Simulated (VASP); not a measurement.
All values below come from r2SCAN meta-GGA, VASP's PBE PAW potentials (set 64) (plane waves; VASP).

The input files of a VASP run:

**INCAR**
```
# general
SYSTEM   =  CsCdF3
PREC     =  Accurate
ENCUT    =  520   # plane-wave cut-off (eV)
LREAL    =  F
LASPH    =  T   # aspherical one-centre terms

# electronic loop
EDIFF    =  1E-6
NELM     =  100
ALGO     =  Normal
LMAXMIX  =  4   # l cut-off of mixed one-centre charges
LMIXTAU  =  T

# smearing
ISMEAR   =  0   # Gaussian
SIGMA    =  0.05   # width (eV)

# functional
METAGGA  =  R2SCAN

# ions
IBRION   =  2   # conjugate gradients
NSW      =  60   # most ionic steps
ISIF     =  3
EDIFFG   =  -0.02   # ionic stop

# output
LWAVE    =  F
LCHARG   =  F
```

KPOINTS:
```
Automatic mesh
0
Gamma
5 5 5
0 0 0
```

**POSCAR**
```
CsCdF3
1.0
  4.4748396762   0.0000000000   0.0000000000
  0.0000000000   4.4748396762   0.0000000000
  0.0000000000   0.0000000000   4.4748396762
Cs Cd F
1 1 3
direct
  0.0000000000   0.0000000000   0.0000000000
  0.5000000000   0.5000000000   0.5000000000
  0.0000000000   0.5000000000   0.5000000000
  0.5000000000   0.0000000000   0.5000000000
  0.5000000000   0.5000000000   0.0000000000
```

POTCAR, in this order: Cs_sv Cd F (PBE.64 set). Program: vasp_std.

**Question.** What will the output report for the number of irreducible k-points (NKPTS), number of bands (NBANDS), largest plane-wave count, number of space-group operations, FFT grid (NGX, NGY, NGZ)?

**Answer.** 
```json
{
  "number of irreducible k-points (NKPTS)": "10",
  "number of bands (NBANDS)": "25",
  "largest_plane_wave_count": "2469",
  "number_of_space_group_operations": "48",
  "FFT grid (NGX, NGY, NGZ)": "36 × 36 × 36"
}
```

The structure comes from a computed database's CsCdF3 entry (Pm-3m); how it stands against other phases isn't given here. This run relaxes it. Symmetry was kept, so distortions that lower it aren't found. The start is the result of an earlier pass.
